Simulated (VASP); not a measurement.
Given:

```
CELL_PARAMETERS angstrom
      0.00000     2.45901     2.45901
      2.45901     0.00000     2.45901
      2.45901     2.45901     0.00000
ATOMIC_POSITIONS crystal
  Eu 0.00000 0.00000 0.00000
  O  0.50000 0.50000 0.50000
```

The numbers are results of r2SCAN+rVV10 with spin-orbit coupling, VASP's PBE PAW potentials (set 64) (plane waves; VASP), not measurements. Run with 520 eV cut-off, 8×8×8 Γ-centred mesh, Gaussian smearing of 0.050 eV, potentials Eu_2 O.

The 4f electrons are frozen in the core of the lanthanide potential, so 4f levels, which can set the real gap, and their magnetism are missing.

### Question
Predict the energy per atom (σ→0), band gap (over mesh and band path) with the smallest direct gap where there is one.

### Answer

```yaml
band gap (over mesh and band path): 2.92 eV
smallest direct gap (over mesh and band path): 2.92 eV
energy per atom (σ→0): -20.008 eV/atom
```

The absolute energy has meaning only against runs of the same code, potentials and settings.

The structure comes from a measured EuO entry (Fm-3m) of the Crystallography Open Database, whose conditions weren't checked. It was relaxed first, which changed the volume by -13 %.
